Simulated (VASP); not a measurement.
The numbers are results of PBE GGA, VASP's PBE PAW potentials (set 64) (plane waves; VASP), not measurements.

The input files of a VASP run:

INCAR:
```
SIGMA = 0.1   ! width (eV)
ISMEAR = 1
LASPH = .TRUE.
EDIFFG = -0.02   ! ionic stop
SYSTEM = IrO2
NSW = 40   ! most ionic steps
PREC = Accurate
ALGO = Normal   ! blocked Davidson
ENCUT = 620   ! plane-wave cut-off (eV)
ISIF = 3
PSTRESS = 100
GGA = PE   ! PBE
LMAXMIX = 6
LWAVE = .FALSE.
LCHARG = .FALSE.
IBRION = 2   ! conjugate gradients
NELM = 100
EDIFF = 1E-6
LREAL = .FALSE.   ! projection in real space or not
```

KPOINTS:
```
Automatic
0
gamma
7 7 10
```

File POSCAR:
```
IrO2
1
    4.4755593235    -0.0000000000     0.0000000000
   -0.0000000000     4.4755593235     0.0000000000
    0.0000000000     0.0000000000     3.1682757612
Ir O
2 4
Direct
  0.0000000000   0.0000000000   0.0000000000
  0.5000000000   0.5000000000   0.5000000000
  0.3087952961   0.3087952961   0.0000000000
  0.8087952961   0.1912047039   0.5000000000
  0.1912047039   0.8087952961   0.5000000000
  0.6912047039   0.6912047039   1.0000000000
```

POTCAR, in this order: Ir O (PBE.64 set). Program: vasp_std.

Output of the run:

**OUTCAR**
```
 ion  position               nearest neighbor table
   1  0.000  0.000  0.000-   3 1.95   6 1.95   5 1.99   4 1.99   4 1.99   5 1.99
   2  0.500  0.500  0.500-   4 1.95   5 1.95   3 1.99   6 1.99   3 1.99   6 1.99
   3  0.309  0.309  0.000-   1 1.95   2 1.99   2 1.99
   4  0.809  0.191  0.500-   2 1.95   1 1.99   1 1.99
   5  0.191  0.809  0.500-   2 1.95   1 1.99   1 1.99
   6  0.691  0.691  0.000-   1 1.95   2 1.99   2 1.99
  LATTYP: Found a simple tetragonal cell.
 ALAT       =     4.4755593235
 C/A-ratio  =     0.7079061034
 Subroutine PRICEL returns:
 Original cell was already a primitive cell.
 Subroutine GETGRP returns: Found 16 space group operations
The static configuration has the point symmetry D_2h.
 The point group associated with its full space group is D_4h.
The dynamic configuration has the point symmetry D_2h.
 Subroutine INISYM returns: Found 16 space group operations
 Subroutine IBZKPT returns following result:
 Found     60 irreducible k-points:

 Following reciprocal coordinates:
            Coordinates               Weight
  0.000000  0.000000  0.000000      1.000000
  0.142857  0.000000  0.000000      4.000000
  0.285714  0.000000  0.000000      4.000000
...
```

### OSZICAR
```
       N       E                     dE             d eps       ncg     rms          rms(c)
DAV:   1     0.534147412958E+03    0.53415E+03   -0.24000E+04  3000   0.193E+03
DAV:   2     0.193926470006E+02   -0.51475E+03   -0.50450E+03  3059   0.509E+02
DAV:   3    -0.473583893260E+02   -0.66751E+02   -0.65097E+02  4481   0.177E+02
DAV:   4    -0.500473100791E+02   -0.26889E+01   -0.26698E+01  3710   0.346E+01
DAV:   5    -0.501193351873E+02   -0.72025E-01   -0.71967E-01  3979   0.604E+00    0.513E+01
DAV:   6    -0.429540808464E+02    0.71653E+01   -0.50988E+01  4512   0.635E+01    0.232E+01
DAV:   7    -0.423191831894E+02    0.63490E+00   -0.60703E+00  4547   0.295E+01    0.154E+01
DAV:   8    -0.422072581906E+02    0.11192E+00   -0.57487E-01  4693   0.845E+00    0.799E-01
DAV:   9    -0.422042381081E+02    0.30201E-02   -0.30625E-02  3756   0.132E+00    0.392E-01
DAV:  10    -0.422028397287E+02    0.13984E-02   -0.58094E-03  4060   0.928E-01    0.139E-01
DAV:  11    -0.422027991766E+02    0.40552E-04   -0.11060E-03  3710   0.249E-01    0.545E-02
DAV:  12    -0.422027957738E+02    0.34028E-05   -0.88941E-05  4352   0.112E-01    0.210E-02
DAV:  13    -0.422027976498E+02   -0.18760E-05   -0.11977E-05  3474   0.258E-02    0.372E-03
DAV:  14    -0.422027975251E+02    0.12463E-06   -0.53796E-07  2064   0.801E-03
   1 F= -.38241778E+02 E0= -.38241848E+02  d E =-.382418E+02
```

OUTCAR:
```
------------------------ aborting loop because EDIFF is reached ----------------------------------------
  FORCE on cell =-STRESS in cart. coord.  units (eV):
  Direction    XX          YY          ZZ          XY          YZ          ZX
  --------------------------------------------------------------------------------------
  Total        3.9263117      3.9263117      3.9267171     -0.0000000      0.0000000      0.0000000
  in kB       99.1237561     99.1237561     99.1339901     -0.0000000      0.0000000      0.0000000
  external PRESSURE =      -0.8728325 kB  Pullay stress =     100.0000000 kB
  volume of cell :       63.46
      direct lattice vectors                 reciprocal lattice vectors
     4.475559323  0.000000000  0.000000000     0.223435760  0.000000000  0.000000000
     0.000000000  4.475559323  0.000000000     0.000000000  0.223435760  0.000000000
     0.000000000  0.000000000  3.168275761     0.000000000  0.000000000  0.315629091
  FREE ENERGIE OF THE ION-ELECTRON SYSTEM (eV)
  ---------------------------------------------------
  free  energy   TOTEN  =       -42.2027975251 eV

  energy  without entropy=      -42.2030091039  energy(sigma->0) =      -42.20286805
  enthalpy is  TOTEN    =       -38.2417775863 eV   P V=        3.9610199388

 reached required accuracy - stopping structural energy minimisation
```
(Selected blocks of OUTCAR.)

The compound is IrO2 in the rutile structure. It was relaxed first under an external pressure of 10 GPa.
